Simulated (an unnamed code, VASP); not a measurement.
# TiTe2: VASP beside the unnamed code, part 2 of 2

One calculation is typed for both programs; each brings its own data sets. How far apart do they land? The cell is taken from a series of runs on this material, whose earlier steps may have relaxed, scaled, displaced or heated it; both programs get it as it stands.

VASP 6.6.1 and the unnamed code.

So far: The starting structure; the unnamed code: zone-centre phonons, PBE.

## 3. VASP: zone-centre phonons, PBE

Level of this step: PBE, no spin polarisation; plane waves and PAW (Ti_sv, Te) (VASP).

The same cell, functional, mesh and smearing now go to VASP, with its own data sets.

Lines of VASP's logs that name or quote its potential files are left out.

INCAR reads:

```
SYSTEM = TiTe2
PREC = Accurate
ENCUT = 500
EDIFF = 1E-08
NELM = 120
ISMEAR = 0
SIGMA = 0.01
LREAL = .FALSE.
ALGO = Normal
GGA = PE
NBANDS = 18
LASPH = .TRUE.
LORBIT = 11
LWAVE = .FALSE.
LCHARG = .FALSE.
ISIF = 2
IBRION = 8
GGA_COMPAT = .FALSE.
NELMDL = -8
KPAR = 2
```

POSCAR reads:

```
TiTe2
1.0
    3.6729112144      0.0000000000      0.0000000000
   -1.8364556072      3.1808344176      0.0000000000
    0.0000000000      0.0000000000     31.0000000000
Ti Te
1 2
Direct
    0.3333333333      0.6666666667      0.3225806452
    0.6666666666      0.3333333334      0.3809431971
    0.6666666666      0.3333333334      0.2642180933
```

KPOINTS reads:

```
Automatic mesh
0
Gamma
12 12 1
0 0 0
```

The projector-augmented-wave data sets are Ti_sv and Te (PBE family, release 64).

The run is started by

```sh
> mpirun -np 2 vasp_std
```

Numbers of over 12 decimals in the logs are rounded to 6 here.

Output:

```text
[banner, memory and clock lines left out]
running    2 mpi-ranks, on    1 nodes
 distrk:  each k-point on    1 cores,    2 groups
 distr:  one band on    1 cores,    1 groups

 POSCAR found type information on POSCAR TiTe
 POSCAR found :  2 types and       3 ions
 LDA part: xc-table for (Slater+PW92), standard interpolation
 POSCAR, INCAR and KPOINTS ok, starting setup
 FFT: planning ... GRIDC
 FFT: planning ... GRID_SOFT
 FFT: planning ... GRID
 WAVECAR not read
 entering main loop
       N       E                     dE             d eps       ncg     rms          rms(c)
DAV:   1     0.146406831379E+03    0.14641E+03   -0.98471E+03   836   0.930E+02
DAV:   2     0.139626330081E+01   -0.14501E+03   -0.14264E+03   910   0.223E+02
DAV:   3    -0.168990580674E+02   -0.18295E+02   -0.18198E+02  1282   0.705E+01
DAV:   4    -0.179458022967E+02   -0.10467E+01   -0.10427E+01   970   0.165E+01
DAV:   5    -0.180481455293E+02   -0.10234E+00   -0.10225E+00  1042   0.393E+00
DAV:   6    -0.180493008153E+02   -0.11553E-02   -0.11552E-02   934   0.525E-01
DAV:   7    -0.180493283621E+02   -0.27547E-04   -0.27547E-04  1060   0.796E-02
DAV:   8    -0.180493286506E+02   -0.28848E-06   -0.28838E-06   944   0.829E-03    0.121E+01
DAV:   9    -0.184708549517E+02   -0.42153E+00   -0.38268E+01   794   0.391E+01    0.162E+01
DAV:  10    -0.164140729750E+02    0.20568E+01   -0.46741E+01   876   0.382E+01    0.653E+00
DAV:  11    -0.159519857699E+02    0.46209E+00   -0.14982E+00   792   0.862E+00    0.283E+00
DAV:  12    -0.158687301718E+02    0.83256E-01   -0.93146E-01   946   0.638E+00    0.144E+00
DAV:  13    -0.158647208616E+02    0.40093E-02   -0.20534E-01   782   0.364E+00    0.847E-01
DAV:  14    -0.158588185545E+02    0.59023E-02   -0.48977E-02   748   0.172E+00    0.221E-01
[...]
DAV:  26    -0.158586854910E+02   -0.97218E-06   -0.19694E-08   656   0.712E-04    0.621E-04
DAV:  27    -0.158586878999E+02   -0.24089E-05   -0.92823E-08   674   0.149E-03    0.721E-04
DAV:  28    -0.158586884667E+02   -0.56677E-06   -0.51886E-09   612   0.388E-04    0.647E-04
DAV:  29    -0.158586888872E+02   -0.42056E-06   -0.37598E-09   638   0.334E-04    0.169E-04
DAV:  30    -0.158586890491E+02   -0.16188E-06   -0.25243E-09   600   0.354E-04    0.104E-04
DAV:  31    -0.158586890969E+02   -0.47822E-07    0.43598E-10   500   0.123E-04    0.631E-05
DAV:  32    -0.158586891095E+02   -0.12561E-07    0.72945E-10   398   0.496E-05    0.289E-05
DAV:  33    -0.158586891145E+02   -0.50300E-08    0.77870E-10   388   0.334E-05
   1 F= -.15858689E+02 E0= -.15858564E+02  d E =-.249965E-03
 Linear response reoptimize wavefunctions to high precision
DAV:   1    -0.158586891169E+02   -0.23874E-08    0.81166E-10   494   0.186E-05
DAV:   2    -0.158586891169E+02   -0.18190E-10    0.82780E-10   396   0.755E-06
 Linear response DOF=           4
 Linear response progress:
  Degree of freedom:   1/  4
       N       E                     dE             d eps       ncg     rms          rms(c)
RMM:   1    -0.738923073109E+00   -0.73892E+00    0.86858E+00  2700   0.131E+02
RMM:   2    -0.701818412220E+00    0.37105E-01   -0.36162E-01  4400   0.469E+00    0.229E-01
RMM:   3    -0.699191468817E+00    0.26269E-02   -0.21828E-02  5037   0.979E-01    0.122E-01
RMM:   4    -0.699743147495E+00   -0.55168E-03   -0.16187E-02  5594   0.478E-01    0.417E-02
RMM:   5    -0.701330031791E+00   -0.15869E-02   -0.91507E-04  5804   0.155E-01    0.148E-02
RMM:   6    -0.701781495638E+00   -0.45146E-03   -0.29371E-04  5912   0.664E-02    0.326E-03
RMM:   7    -0.701786658129E+00   -0.51625E-05   -0.40979E-05  5997   0.280E-02    0.365E-03
RMM:   8    -0.701800856948E+00   -0.14199E-04   -0.26890E-05  5911   0.142E-02    0.135E-03
RMM:   9    -0.701841501939E+00   -0.40645E-04   -0.15050E-05  6483   0.692E-03    0.315E-04
RMM:  10    -0.701847307228E+00   -0.58053E-05   -0.10395E-05  6572   0.349E-03    0.156E-04
RMM:  11    -0.701852262667E+00   -0.49554E-05   -0.68991E-06  6363   0.212E-03    0.556E-05
RMM:  12    -0.701854455266E+00   -0.21926E-05   -0.68559E-06  6493   0.137E-03    0.331E-05
RMM:  13    -0.701854934291E+00   -0.47902E-06   -0.55786E-06  6337   0.980E-04    0.182E-05
RMM:  14    -0.701855733626E+00   -0.79934E-06   -0.49805E-06  6304   0.756E-04    0.589E-06
[...]
RMM:  18    -0.701856009475E+00   -0.13303E-06   -0.32155E-06  6037   0.412E-04    0.151E-05
RMM:  19    -0.701856060288E+00   -0.50814E-07   -0.29023E-06  6124   0.373E-04    0.185E-05
RMM:  20    -0.701856163097E+00   -0.10281E-06   -0.26222E-06  5656   0.343E-04    0.196E-05
RMM:  21    -0.701856213715E+00   -0.50618E-07   -0.23798E-06  5195   0.315E-04    0.221E-05
RMM:  22    -0.701856264765E+00   -0.51050E-07   -0.21626E-06  4747   0.291E-04    0.244E-05
RMM:  23    -0.701856292120E+00   -0.27355E-07   -0.19682E-06  3142   0.270E-04    0.270E-05
RMM:  24    -0.701856329884E+00   -0.37764E-07   -0.17936E-06  4493   0.253E-04    0.282E-05
RMM:  25    -0.701856375323E+00   -0.45439E-07   -0.16380E-06  5315   0.237E-04    0.287E-05
 first order change of Fermi-energy  -0.36780E-03
 force on displaced ion       1 direction 1 :   2.356  -0.001   0.000
 Linear response progress:
  Degree of freedom:   2/  4
       N       E                     dE             d eps       ncg     rms          rms(c)
RMM:   1    -0.787979834294E+00   -0.78798E+00    0.18850E+01   721   0.141E+02
RMM:   2    -0.735850320276E+00    0.52130E-01   -0.38979E-01  1083   0.431E+00    0.245E-01
RMM:   3    -0.733582755251E+00    0.22676E-02   -0.24656E-02  1181   0.912E-01    0.137E-01
RMM:   4    -0.733719986709E+00   -0.13723E-03   -0.17314E-02  1234   0.414E-01    0.580E-02
RMM:   5    -0.734609318284E+00   -0.88933E-03   -0.87573E-04  1392   0.123E-01    0.368E-02
RMM:   6    -0.735572592904E+00   -0.96327E-03   -0.33182E-04  1217   0.762E-02    0.581E-03
RMM:   7    -0.735559396280E+00    0.13197E-04   -0.89855E-05  1447   0.275E-02    0.203E-03
RMM:   8    -0.735542606829E+00    0.16789E-04   -0.46522E-05  1431   0.145E-02    0.167E-03
RMM:   9    -0.735572300866E+00   -0.29694E-04   -0.25669E-05  1506   0.792E-03    0.930E-04
RMM:  10    -0.735592723182E+00   -0.20422E-04   -0.90627E-06  1471   0.601E-03    0.880E-04
RMM:  11    -0.735601728714E+00   -0.90055E-05   -0.11753E-05  1437   0.461E-03    0.385E-04
RMM:  12    -0.735591733900E+00    0.99948E-05   -0.10964E-05  1442   0.361E-03    0.117E-04
RMM:  13    -0.735589348059E+00    0.23858E-05   -0.69148E-06  1392   0.290E-03    0.169E-04
RMM:  14    -0.735591961316E+00   -0.26133E-05   -0.62380E-06  1435   0.241E-03    0.707E-05
[...]
RMM:  20    -0.735593236087E+00    0.99817E-06   -0.17645E-06  1741   0.108E-03    0.294E-04
RMM:  21    -0.735593166858E+00    0.69229E-07   -0.18522E-06  1489   0.910E-04    0.376E-04
RMM:  22    -0.735593088393E+00    0.78465E-07   -0.13279E-06  1594   0.836E-04    0.526E-04
RMM:  23    -0.735593224103E+00   -0.13571E-06   -0.12575E-06  1497   0.740E-04    0.669E-04
RMM:  24    -0.735593430090E+00   -0.20599E-06   -0.94628E-07  1478   0.667E-04    0.813E-04
RMM:  25    -0.735593421656E+00    0.84344E-08   -0.11128E-06  1345   0.565E-04    0.805E-04
RMM:  26    -0.735593439952E+00   -0.18296E-07   -0.88432E-07  1346   0.511E-04    0.856E-04
RMM:  27    -0.735593396198E+00    0.43754E-07   -0.79230E-07  1503   0.488E-04    0.787E-04
 first order change of Fermi-energy   0.11648E-04
 force on displaced ion       1 direction 3 :   0.000   0.000 -10.472
 Linear response progress:
  Degree of freedom:   3/  4
       N       E                     dE             d eps       ncg     rms          rms(c)
RMM:   1    -0.412166637611E-01   -0.41217E-01    0.12951E-02  6420   0.103E+00
RMM:   2    -0.402879929319E-01    0.92867E-03   -0.34642E-03  5480   0.321E-01    0.108E-01
RMM:   3    -0.406178709151E-01   -0.32988E-03   -0.78511E-04  6094   0.132E-01    0.579E-02
RMM:   4    -0.407986297120E-01   -0.18076E-03   -0.18273E-04  6598   0.552E-02    0.362E-02
RMM:   5    -0.410541962693E-01   -0.25557E-03   -0.64645E-05  5841   0.376E-02    0.500E-03
RMM:   6    -0.410558849658E-01   -0.16887E-05   -0.17273E-05  6683   0.155E-02    0.262E-03
RMM:   7    -0.410567889319E-01   -0.90397E-06   -0.45695E-06  6716   0.708E-03    0.133E-03
RMM:   8    -0.410567245212E-01    0.64411E-07   -0.48787E-07  6545   0.364E-03    0.994E-04
RMM:   9    -0.410562268956E-01    0.49763E-06   -0.13310E-06  6646   0.194E-03    0.283E-04
RMM:  10    -0.410561083476E-01    0.11855E-06    0.25274E-07  7075   0.973E-04    0.116E-04
RMM:  11    -0.410562152661E-01   -0.10692E-06    0.10846E-07  7174   0.446E-04    0.357E-05
RMM:  12    -0.410562286749E-01   -0.13409E-07    0.16508E-07  7247   0.230E-04    0.180E-05
RMM:  13    -0.410562257298E-01    0.29451E-08   -0.33461E-09  7095   0.123E-04    0.460E-06
 first order change of Fermi-energy   0.11086E-03
 force on displaced ion       2 direction 1 :   0.112   0.000   0.001
 Linear response progress:
  Degree of freedom:   4/  4
       N       E                     dE             d eps       ncg     rms          rms(c)
RMM:   1    -0.838109561086E-01   -0.83811E-01    0.37428E-02  1574   0.124E+00
RMM:   2    -0.825449132837E-01    0.12660E-02   -0.48480E-03  1475   0.344E-01    0.125E-01
RMM:   3    -0.827766703779E-01   -0.23176E-03   -0.10286E-03  1311   0.233E-01    0.129E-01
RMM:   4    -0.826247049524E-01    0.15197E-03   -0.41282E-04  1309   0.170E-01    0.595E-02
RMM:   5    -0.826906922721E-01   -0.65987E-04   -0.13857E-04  1506   0.681E-02    0.346E-02
RMM:   6    -0.827671212940E-01   -0.76429E-04   -0.33762E-05  1542   0.405E-02    0.127E-02
RMM:   7    -0.827672483203E-01   -0.12703E-06   -0.10360E-05  1627   0.211E-02    0.596E-03
RMM:   8    -0.827683922641E-01   -0.11439E-05   -0.28325E-07  1691   0.107E-02    0.270E-03
RMM:   9    -0.827713836997E-01   -0.29914E-05   -0.81017E-08  1689   0.503E-03    0.105E-03
RMM:  10    -0.827729018085E-01   -0.15181E-05   -0.84078E-08  1671   0.220E-03    0.472E-04
RMM:  11    -0.827741777561E-01   -0.12759E-05    0.24143E-07  1700   0.120E-03    0.134E-04
RMM:  12    -0.827743865721E-01   -0.20882E-06   -0.45465E-07  1694   0.624E-04    0.986E-05
RMM:  13    -0.827752025989E-01   -0.81603E-06   -0.16552E-07  1504   0.498E-04    0.748E-05
RMM:  14    -0.827753258159E-01   -0.12322E-06   -0.53112E-07  1676   0.234E-04    0.479E-05
RMM:  15    -0.827756281782E-01   -0.30236E-06   -0.10487E-07  1549   0.175E-04    0.319E-05
RMM:  16    -0.827757333924E-01   -0.10521E-06   -0.73509E-08  1649   0.104E-04    0.204E-05
RMM:  17    -0.827757319270E-01    0.14654E-08   -0.13648E-08  1657   0.658E-05    0.672E-06
 first order change of Fermi-energy   0.56775E+00
 force on displaced ion       2 direction 3 :   0.000  -0.000  -7.187
 Linear response finished
```

Hardware: 2 MPI ranks of Intel Xeon Platinum 8488C (Sapphire Rapids), shared host.

From OUTCAR (step 3):

```text
ion  position               nearest neighbor table
   1  0.333  0.667  0.323-   3 2.79   2 2.79   3 2.79   2 2.79   3 2.79   2 2.79
   2  0.667  0.333  0.381-   1 2.79   1 2.79   1 2.79   3 3.62
   3  0.667  0.333  0.264-   1 2.79   1 2.79   1 2.79   2 3.62

  LATTYP: Found a hexagonal cell.
 ALAT       =     3.6729112144
 C/A-ratio  =     8.4401713492

 Subroutine GETGRP returns: Found 12 space group operations
 (whereof  6 operations were pure point group operations)

The static configuration has the point symmetry C_3v.
 The point group associated with its full space group is D_3h.

 Found     19 irreducible k-points:

   k-points           NKPTS =     19   k-points in BZ     NKDIM =     19   number of bands    NBANDS=     18

   dimension x,y,z NGX =    28 NGY =   28 NGZ =  240
   dimension x,y,z NGXF=    56 NGYF=   56 NGZF=  480

   ENCUT  =  500.0 eV  36.75 Ry    6.06 a.u.   6.70  6.70 56.52*2*pi/ulx,y,z

   NELECT =      24.0000    total number of electrons

 k-points in reciprocal lattice and weights: Automatic mesh
   0.00000000  0.00000000  0.00000000       0.007
   0.08333333  0.00000000  0.00000000       0.042
   0.16666667  0.00000000  0.00000000       0.042
   0.25000000  0.00000000  0.00000000       0.042
   0.33333333  0.00000000  0.00000000       0.042
   0.41666667  0.00000000  0.00000000       0.042
   0.50000000  0.00000000  0.00000000       0.021
   0.08333333  0.08333333  0.00000000       0.042
   0.16666667  0.08333333  0.00000000       0.083
[...]
0.33333333  0.25000000  0.00000000       0.083
   0.33333333  0.33333333  0.00000000       0.014

 average (electrostatic) potential at core
       1 -83.7240       2 -96.3031       3 -96.3031

  Total        1.1010290      1.1010290      0.0402440      0.0000000      0.0000000      0.0000000
  in kB        4.8707535      4.8707535      0.1780323      0.0000000      0.0000000      0.0000000
  external PRESSURE =       3.3065131 kB  Pullay stress =       0.0000000 kB

  energy-cutoff  :      500.00
  volume of cell :      362.17
      direct lattice vectors                 reciprocal lattice vectors
     3.672911214  0.000000000  0.000000000     0.272263592  0.157191458  0.000000000
    -1.836455607  3.180834418  0.000000000     0.000000000  0.314382916  0.000000000
     0.000000000  0.000000000 31.000000000     0.000000000  0.000000000  0.032258065

 POSITION                                       TOTAL-FORCE (eV/Angst)
 -----------------------------------------------------------------------------------
     -0.00000      2.12056     10.00000         0.000000      0.000000      0.000000
      1.83646      1.06028     11.80924        -0.000000      0.000000      0.014661
      1.83646      1.06028      8.19076        -0.000000      0.000000     -0.014661
 -----------------------------------------------------------------------------------
    total drift:                                0.000001     -0.000001     -0.000047

 Eigenvectors and eigenvalues of the dynamical matrix
 ----------------------------------------------------

   1 f  =    7.969604 THz    50.074497 2PiTHz  265.837365 cm-1    32.959618 meV
             X         Y         Z           dx          dy          dz
     -0.000000  2.120556 10.000000     0.000000    0.000000    0.917404
      1.836456  1.060278 11.809239    -0.000000   -0.000000   -0.281398
      1.836456  1.060278  8.190761     0.000000    0.000000   -0.281398

   2 f  =    4.180111 THz    26.264410 2PiTHz  139.433484 cm-1    17.287541 meV
             X         Y         Z           dx          dy          dz
     -0.000000  2.120556 10.000000     0.000000    0.000000    0.000000
      1.836456  1.060278 11.809239    -0.000000   -0.000000   -0.707107
      1.836456  1.060278  8.190761     0.000000    0.000000    0.707107

   3 f  =    1.817345 THz    11.418717 2PiTHz   60.620115 cm-1     7.515933 meV
             X         Y         Z           dx          dy          dz
     -0.000000  2.120556 10.000000    -0.000000    0.000000    0.000000
      1.836456  1.060278 11.809239    -0.000003    0.707107   -0.000000
      1.836456  1.060278  8.190761     0.000003   -0.707107    0.000000

   4 f  =    1.817345 THz    11.418717 2PiTHz   60.620115 cm-1     7.515933 meV
             X         Y         Z           dx          dy          dz
     -0.000000  2.120556 10.000000    -0.000000   -0.000000    0.000000
      1.836456  1.060278 11.809239     0.707107    0.000003    0.000000
      1.836456  1.060278  8.190761    -0.707107   -0.000003    0.000000

   5 f  =    0.427245 THz     2.684462 2PiTHz   14.251372 cm-1     1.766944 meV
             X         Y         Z           dx          dy          dz
     -0.000000  2.120556 10.000000    -0.000074    0.492848   -0.000000
      1.836456  1.060278 11.809239    -0.000093    0.615264   -0.000000
      1.836456  1.060278  8.190761    -0.000093    0.615264   -0.000000

   6 f  =    0.427245 THz     2.684462 2PiTHz   14.251372 cm-1     1.766944 meV
             X         Y         Z           dx          dy          dz
     -0.000000  2.120556 10.000000    -0.492848   -0.000074    0.000000
      1.836456  1.060278 11.809239    -0.615264   -0.000093    0.000000
      1.836456  1.060278  8.190761    -0.615264   -0.000093    0.000000

   7 f/i=    0.004279 THz     0.026885 2PiTHz    0.142731 cm-1     0.017696 meV
             X         Y         Z           dx          dy          dz
     -0.000000  2.120556 10.000000    -0.000000   -0.000000   -0.397957
      1.836456  1.060278 11.809239    -0.000000   -0.000000   -0.648703
      1.836456  1.060278  8.190761    -0.000000   -0.000000   -0.648703

   8 f/i=    3.992442 THz    25.085256 2PiTHz  133.173545 cm-1    16.511408 meV
             X         Y         Z           dx          dy          dz
     -0.000000  2.120556 10.000000    -0.870115   -0.000006    0.000000
      1.836456  1.060278 11.809239     0.348496    0.000002   -0.000000
      1.836456  1.060278  8.190761     0.348496    0.000002    0.000000

   9 f/i=    3.992442 THz    25.085256 2PiTHz  133.173545 cm-1    16.511408 meV
             X         Y         Z           dx          dy          dz
     -0.000000  2.120556 10.000000     0.000006   -0.870115    0.000000
      1.836456  1.060278 11.809239    -0.000002    0.348496    0.000000
      1.836456  1.060278  8.190761    -0.000002    0.348496   -0.000000

 ELASTIC MODULI CONTR FROM IONIC RELAXATION (kBar)
 Direction    XX          YY          ZZ          XY          YZ          ZX
 --------------------------------------------------------------------------------
 XX        -107.1335    -31.9499   -135.4870     -0.0000     -0.0000     -0.0000
 YY         -31.9499   -107.1335   -135.4870      0.0000     -0.0000      0.0000
 ZZ        -135.4870   -135.4870   -263.9673     -0.0000     -0.0000     -0.0000
 XY          -0.0000      0.0000     -0.0000    -37.5918      0.0000      0.0000
 YZ          -0.0000      0.0000     -0.0000      0.0000    -46.3544     -0.0000
 ZX          -0.0000      0.0000     -0.0000     -0.0000     -0.0000    -30.9899
 --------------------------------------------------------------------------------
```

## 4. Differences

Known differences besides the potentials themselves: the unnamed code cuts the interaction across the vacuum, VASP repeats the sheet without a dipole correction; the data sets hold 44 valence electrons in the unnamed code (on its PAW soft_1 files) and 24 in VASP; the cutoff is 420 eV in the unnamed code and 500 eV in VASP. Total energies have different zeros and are not compared.

Compared:

```csv
quantity,unnamed code,VASP,difference
"optical mode 1 to 2 (imaginary, printed as negative) (cm⁻¹)",-176.2,-133.2,-43.1
optical mode 3 to 4 (cm⁻¹),60.8,60.6,+0.21 %
optical mode 5 (cm⁻¹),139.0,139.4,-0.28 %
optical mode 6 (cm⁻¹),265.8,265.8,-0.03 %
```

Modes are paired by rising frequency, not by their patterns, so a pair may set unlike modes beside each other; they are those without the splitting of longitudinal modes. Where the cell holds vacuum, a pressure given here is an average over it and none of the material.

## 5. Other set-ups

Further runs change the set-up of one program: the unnamed code's method, potentials or start, or VASP's data sets, cutoff or form of LDA. The table gives the unnamed code less VASP for each quantity, since a change that brings one quantity closer may part another.

```csv
run,"optical mode 1 to 2 (imaginary, printed as negative) (cm⁻¹)",optical mode 3 to 4 (%),optical mode 5 (%),optical mode 6 (%)
as above,-43,0.21,-0.28,-0.033
VASP with the data sets Ti and Te_sv_GW and a cutoff of 600 eV,-45,-19,-3.5,0.24
```

## 6. Summary of results

```json
{
  "r.m.s. difference of the optical zone-centre modes, each program's sorted by frequency (zone-centre phonons, PBE)": "25 cm⁻¹"
}
```

The r.m.s. difference of the optical zone-centre modes, each program's sorted by frequency is 25 cm⁻¹ (zone-centre phonons, PBE). The data sets hold unlike numbers of valence electrons (44 in the unnamed code and 24 in VASP), so part of the differences may come from the potentials. Zone-centre phonons, PBE, VASP with the data sets Ti and Te_sv_GW and a cutoff of 600 eV: the difference in optical mode 3 to 4 goes from 0.21 to -19 %; the difference in optical mode 5 goes from -0.28 to -3.5 %; the difference in optical mode 6 goes from -0.033 to 0.24 %. Such differences can come from data sets, numerical settings and the points named under the comparisons, not from the functional's error against experiment.

[Lines on the potential files, build, host, timing and source positions are cut from VASP's logs without a mark.]

[Logs are printed without paths, hosts, clocks, repeated set-up lines and the standing remarks that a program may print on its own settings, such as how far it seeks lower states.]

[Hosts, paths, dates, database ids (printed as entryN), source tags and the programs' standing remarks are cut or masked in the printed files.]

[VASP runs that did not converge can be left out without a line of their own.]
